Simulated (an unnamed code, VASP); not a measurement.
# InTe (In2Te2 bilayer, AB): VASP beside the unnamed code

One calculation is typed for both programs; each brings its own data sets. How far apart do they land? Of the first pair: The structure shown is the start of the unnamed-code relaxation below; VASP solves that cell, so the two are compared at the walk's first step.

Calculated with the unnamed code; plane waves, with VASP 6.6.1 beside it; PBE with D3(BJ).

## (1) The structure

The cell holds 8 atoms: 4 Te and 4 In. Its edges and angles: a = 4.415 Å, b = 4.415 Å, c = 58.799 Å, α = 90.0°, β = 90.0°, γ = 120.0°. Vacuum lies along c.

As a file:

```cif
data_structure
_symmetry_space_group_name_H-M 'P 1'
_symmetry_Int_Tables_number 1
_cell_length_a 4.4148
_cell_length_b 4.4148
_cell_length_c 58.7987
_cell_angle_alpha 90.000
_cell_angle_beta 90.000
_cell_angle_gamma 120.000
_cell_volume 992.48
loop_
_atom_site_label
_atom_site_type_symbol
_atom_site_fract_x
_atom_site_fract_y
_atom_site_fract_z
_atom_site_occupancy
Te1 Te 0.33333 0.66667 0.38181 1
Te2 Te 0.33333 0.66667 0.47194 1
Te3 Te 0.66667 0.33333 0.52806 1
Te4 Te 0.66667 0.33333 0.61819 1
In5 In 0.00000 0.00000 0.40272 1
In6 In 0.00000 0.00000 0.45102 1
In7 In 0.33333 0.66667 0.54898 1
In8 In 0.33333 0.66667 0.59728 1
```

## (2) the unnamed code: relaxation, PBE with D3(BJ)

The unnamed code runs on its default PAW (the set named soft_2) files.

The two programs are compared at the cell with which this relaxation starts, whose forces are those of its first step.

Input file input.yaml:

```yaml
crystal:
  lattice:
    - [4.4148, 0.0, 0.0]
    - [-2.2074, 3.8233289526, 0.0]
    - [0.0, 0.0, 58.7986670043]
  atoms:
    - { symbol: Te, position: [0.3333333333, 0.6666666667, 0.3818113768] }
    - { symbol: In, position: [0.0, 0.0, 0.4027245507] }
    - { symbol: In, position: [0.0, 0.0, 0.4510249654] }
    - { symbol: Te, position: [0.3333333333, 0.6666666667, 0.4719381393] }
    - { symbol: Te, position: [0.6666666667, 0.3333333333, 0.5280618607] }
    - { symbol: In, position: [0.3333333333, 0.6666666667, 0.5489750346] }
    - { symbol: In, position: [0.3333333333, 0.6666666667, 0.5972754493] }
    - { symbol: Te, position: [0.6666666667, 0.3333333333, 0.6181886232] }
  periodic: [true, true, false]
kpoints:
  mp_grid: { grid: [12, 12, 1] }
hamiltonian:
  xc: pbe
  dispersion: d3bj
scf:
  occupations: { method: fermi_dirac, width: 0.05 }
  convergence: { dr2_threshold: 1.0e-09 }
relax:
  f_tol: 0.004
  max_steps: 90
  cell: {}
output:
  write_potential: true
  write_density: true
  volumetric_format: npy
```

Command:

```sh
dft run input.yaml --threads 4 --pin off --max-ram 16384MiB --backend cpu --events-out ev --progress --plain --runs-dir out
```

Numbers of over 12 decimals in the logs are rounded to 6 here.

Log:

```text
Warning: relax.cell: scf.convergence.dr2_threshold = 1e-9 eV is looser than the 1.40069194528e-10 eV advised for a relaxation that steers and ends on the stress (1e-10 eV for each atom of the cell: 8, times the square of relax.cell.stress_2d_tol = 0.05 N/m over 23.9 Å (the atoms' height at the walk's start and 5 Å past either face), 2.092e-2 GPa, over a crystal's default 0.05). What an SCF threshold leaves in a stress goes as its square root, and in the free energy as the threshold itself, and one threshold admits the most on a small cell: [figures from the program's tests cut] Set scf.convergence.dr2_threshold to 1.40069194528e-10 eV or tighter. [rest of the remark cut]
Engine: dft, aarch64-unknown-linux-gnu
Pseudopotentials: kind: paw
Pseudopotential: Te, paw, valence charge 16, recommended cutoff 420 eV (normal), Te.paw
Pseudopotential: In, paw, valence charge 13, recommended cutoff 420 eV (normal), In.paw
Functional definition: PBE
  parameter kappa = 0.804
  parameter beta = 0.066725
  exchange = pbe_x(kappa = kappa, mu = beta*pi^2/3)
  correlation = pbe_c(beta = beta)
Crystal: 8 atoms, lattice volume = 992.476 Å³
Basis set: ecut = 420 eV, 19583 PW (Γ), exchange–correlation on 60×60×800 points (8 copies of the dense FFT grid, shifted against one another)
Bands: 70, of which v1, the nominal top of the filled ones, is band 58 counted from 1 (57 counted from 0)
Symmetry: 6 space group operations
Space group: P3m1 (ITA 156), of the structure as read, at distance tolerance 1.0e-4 Å
k-points: 19 of 144 (time reversal used)
Non-local potential: Te, projectors of the file, l = 0: 2, l = 1: 2, l = 2: 2, l = 3: 2
Non-local potential: In, projectors of the file, l = 0: 2, l = 1: 2, l = 2: 2, l = 3: 2
PAW form: soft (Blöchl's): semilocal exchange-correlation on the pseudo side does not see the compensation charge
PAW one-centre angular grid: Te, 590 points (default); XC on 64 Gauss nodes
PAW one-centre angular grid: In, 590 points (default); XC on 64 Gauss nodes
Initial density: superposition of atomic densities (neutral atoms: chi_scale 0, normalization atom), corrected by the library's trained network
Initial wavefunctions: pseudopotential atomic-orbital guess
Functional: x = pbe(κ = 0.804, μ = 0.219515), c = pbe(β = 0.066725)
SCF iter   1: F=—  HF=-50315.935331 eV  |F-HF|=—  |Δ(HF+E_count)|=         —  Δρ=1.03e-3  dr2=2.70e-2  ethr=1.77e-3  ⟨swp⟩=12.5  Hψ=7313  notcnv=0  defer=30
preconditioner: auto → Resta (q_TF=auto, 1.908 Å⁻¹)  ε∞=1.6  [insulator: Δε(μ)=0.423 eV  Ē_g=13.210 eV  σ=0.050 eV  W_gap=0.95  n_scr=148 (ndim 8)  ℏωp=10.3 eV  f_vac=0.699  D(μ)=0.02/eV (n_scr^D=0)  ε∞_Penn≈1.6  vacuum switching on, ρ_ref=1.3e-2 e/Å³]
SCF iter   2: F=—  HF=-50315.932882 eV  |F-HF|=—  |Δ(HF+E_count)|=   2.45e-3  Δρ=6.01e-4  dr2=4.73e-2  ethr=2.33e-5  ⟨swp⟩=4.6  Hψ=3968  notcnv=0  defer=74
SCF iter   3: F=—  HF=-50315.931062 eV  |F-HF|=—  |Δ(HF+E_count)|=   1.82e-3  Δρ=4.50e-4  dr2=2.67e-2  ethr=2.33e-5  ⟨swp⟩=2.6  Hψ=1620  notcnv=0  defer=74
SCF iter   4: F=—  HF=-50315.929458 eV  |F-HF|=—  |Δ(HF+E_count)|=   1.60e-3  Δρ=2.24e-4  dr2=3.13e-3  ethr=2.30e-5  ⟨swp⟩=1.7  Hψ=1303  notcnv=0  defer=74
SCF iter   5: F=—  HF=-50315.929565 eV  |F-HF|=—  |Δ(HF+E_count)|=   1.07e-4  Δρ=8.91e-5  dr2=5.78e-4  ethr=2.69e-6  ⟨swp⟩=2.1  Hψ=1459  notcnv=0  defer=74
SCF iter   6: F=—  HF=-50315.929605 eV  |F-HF|=—  |Δ(HF+E_count)|=   4.02e-5  Δρ=6.31e-5  dr2=3.22e-4  ethr=4.98e-7  ⟨swp⟩=2.6  Hψ=1621  notcnv=0  defer=74
SCF iter   7: F=—  HF=-50315.929596 eV  |F-HF|=—  |Δ(HF+E_count)|=   8.78e-6  Δρ=3.51e-5  dr2=4.57e-5  ethr=2.77e-7  ⟨swp⟩=1.6  Hψ=1308  notcnv=0  defer=74
SCF iter   8: F=—  HF=-50315.929624 eV  |F-HF|=—  |Δ(HF+E_count)|=   2.80e-5  Δρ=1.38e-5  dr2=5.44e-6  ethr=3.94e-8  ⟨swp⟩=3.4  Hψ=2552  notcnv=0  defer=74
SCF iter   9: F=—  HF=-50315.929688 eV  |F-HF|=—  |Δ(HF+E_count)|=   6.42e-5  Δρ=7.04e-6  dr2=8.41e-7  ethr=4.69e-9  ⟨swp⟩=2.3  Hψ=1971  notcnv=0  defer=74
SCF iter  10: F=—  HF=-50315.929689 eV  |F-HF|=—  |Δ(HF+E_count)|=   5.52e-7  Δρ=3.62e-6  dr2=3.08e-7  ethr=7.25e-10  ⟨swp⟩=2.9  Hψ=2870  notcnv=0  defer=74
SCF iter  11: F=—  HF=-50315.929689 eV  |F-HF|=—  |Δ(HF+E_count)|=   1.46e-8  Δρ=1.25e-6  dr2=3.47e-8  ethr=2.66e-10  ⟨swp⟩=2.9  Hψ=2342  notcnv=0  defer=74
SCF iter  12: F=—  HF=-50315.929689 eV  |F-HF|=—  |Δ(HF+E_count)|=   1.15e-8  Δρ=3.50e-7  dr2=5.32e-9  ethr=2.99e-11  ⟨swp⟩=3.5  Hψ=2899  notcnv=0  defer=74
[...]
SCF iter   6: F=-50316.130635 eV  HF=-50316.130635 eV  |F-HF|=8.88e-10  |Δ(HF+E_count)|=   2.55e-9  Δρ=3.32e-7  dr2=7.52e-10  ethr=1.00e-12  ⟨swp⟩=14.2  Hψ=10863  notcnv=0
SCF 6 converged in 6 iterations: F = -50316.130635 eV  dr2 = 7.52e-10
relax step   6: F+E_penalty+E_count = -50316.13063524 eV  Δ(F+E_penalty+E_count) = +2.363e-3 eV  max|allowed force component| = 2.294e-3 eV/Å  Δτ_max = 0.0000 Å  P = -0.020 N/m  Ω = 949.414 Å³  fix = [c, alpha, beta]  reactions: c -0.000 N/m  stress off target by 2.03e-2 N/m on what of the cell is left free  SCF on the basis re-selected at this cell (its energy is not comparable with the rows above)  (6 SCF iters)
basis re-selected at this cell: Δ(F+E_penalty+E_count) = +2.363e-3 eV, ΔP = -0.005 N/m vs the last step (what re-selecting the basis moved, of the pressure what is left beyond the Pulay correction that the steps carried, after the strain that the cell walked since its last selection, with what the two solves' SCF thresholds leave and, on support functions, any second-order correction that the steps lacked; it is no m [...]
WARN: The output density's exchange-correlation potential varies sharply where the density is thin. Do not read a vacuum level from v_tot or v_xc, or from such a field of the output density. On a cell that repeats whose density bears no net charge and no dipole along the vacuum's axis use v_es (v_loc + v_h of the components); under efield.dipole_correction with no amplitude use v_es + v_field, which holds any externa [...]
SCF converged after 6 iterations
Free energy (F): -50316.130635 eV
Harris-Foulkes:  -50316.130635 eV  (|F-HF|=8.88e-10)
Internal energy: -50316.130631 eV  (E = F + TS)
E sigma→0 (E₀):  -50316.130633 eV
Entropy (-TS):   -0.000005 eV (-0.001 meV/atom)
Fermi energy:    -4.499526 eV
--- Per-component energies (eV) ---
  E_band       = -2774.210154
  E_kinetic    = 1691.265900
  E_local      = -689979.199128  (includes V_loc(G=0)·N_el)
  E_nonlocal   = 227.148124
  E_hartree    = 344415.443977
  E_xc         = -1357.010938
  E_vxc        = -811.620224  (∫ρ·V_xc dr)
  E_paw        = -35268.460244  (= ΣΔE_a)
  E_vpaw       = -2732.699337  (= ΣTr[D̂ρ^β])
  E_aug_tail   = -0.000601  (compensation charges beyond the density's cutoff)
  E_ewald      = 329956.942665
  E_disp       = -2.260385  (pairwise vdW)
  E_smearing   = -0.000005  (= −TS)
  E_closure    = 0.000000  (closes the sum)
  Σ components = -50316.130635   (vs F -50316.130635, Δ=0.00e0)
--- Forces (eV/Å), atoms counted from 1 ---
  atom   1  Te     0.00000000     0.00000000    -0.00055691
  atom   2  In     0.00000000    -0.00000000    -0.00223453
  atom   3  In    -0.00000000    -0.00000000     0.00174303
  atom   4  Te     0.00000000     0.00000000     0.00066646
  atom   5  Te     0.00000000     0.00000000    -0.00005395
  atom   6  In     0.00000000    -0.00000000    -0.00229365
  atom   7  In     0.00000000    -0.00000000     0.00221472
  atom   8  Te     0.00000000     0.00000000     0.00051520
  max |Σ_I F_I| component: 3.79e-7 eV/Å
--- 2D stress c σ (N/m, compression-positive) ---
       -0.020308      -0.000000      -0.000000
       -0.000000      -0.020308       0.000000
       -0.000000       0.000000      -0.000000
  P = ½ c Tr σ = -0.0203 N/m
--- Band table (eV; the first three rows and the last of 19) ---
  k-point 0: bands = [... 54 lower, -5.6656, -5.5873, -5.5873, -5.0948, -4.0403, -3.3794, -2.9879, -2.9445, ... 8 higher]
  k-point 1: bands = [... 54 lower, -5.7548, -5.6628, -5.6339, -5.0214, -3.6086, -3.1616, -2.6688, -2.6173, ... 8 higher]
  k-point 2: bands = [... 54 lower, -5.9783, -5.8595, -5.6271, -5.1201, -3.1626, -3.0107, -2.6787, -2.5457, ... 8 higher]
  k-point 18: bands = [... 54 lower, -6.8065, -6.7516, -6.5893, -6.4071, -3.3970, -3.1085, -3.0460, -2.8816, ... 8 higher]
  the weakly bound empty levels are not read free of the cell's end (no_gap_told)
--- Relaxed structure (5 steps of the walk, 5 accepted, 1 SCFs on fresh bases) ---
  F+E_penalty+E_count = -50316.13063524 eV   max|allowed force component| = 2.294e-3 eV/Å   (the final SCF, on the basis selected at the relaxed cell)
  cell:  # Å, volume = 949.4144 Å³
    - [4.317962, 0.0, 0]
    - [-2.158981, 3.739465, 0]
    - [0, 0, 58.7986670043]
  atoms:
    - { symbol: Te, position: [0.333333, 0.666667, 0.378362] }
    - { symbol: In, position: [-1.9530087831802505e-17, -2.3422895134804092e-17, 0.402209] }
    - { symbol: In, position: [-2.1273863149936398e-17, -2.3921116654270918e-17, 0.449634] }
    - { symbol: Te, position: [0.333333, 0.666667, 0.473416] }
    - { symbol: Te, position: [0.666667, 0.333333, 0.526519] }
    - { symbol: In, position: [0.333333, 0.666667, 0.550384] }
    - { symbol: In, position: [0.333333, 0.666667, 0.597814] }
    - { symbol: Te, position: [0.666667, 0.333333, 0.621662] }
```

Elapsed: 5.4 min, on 4 threads of Arm Neoverse V1, shared host; peak memory 2.3 GiB.

(Continued in part 2 of 2.)

[Lines on the potential files, build, host, timing and source positions are cut from VASP's logs without a mark.]

[Logs are printed without paths, hosts, clocks, repeated set-up lines and the standing remarks that a program may print on its own settings, such as how far it seeks lower states.]

[Hosts, paths, dates, database ids (printed as entryN), source tags and the programs' standing remarks are cut or masked in the printed files.]

[VASP runs that did not converge can be left out without a line of their own.]
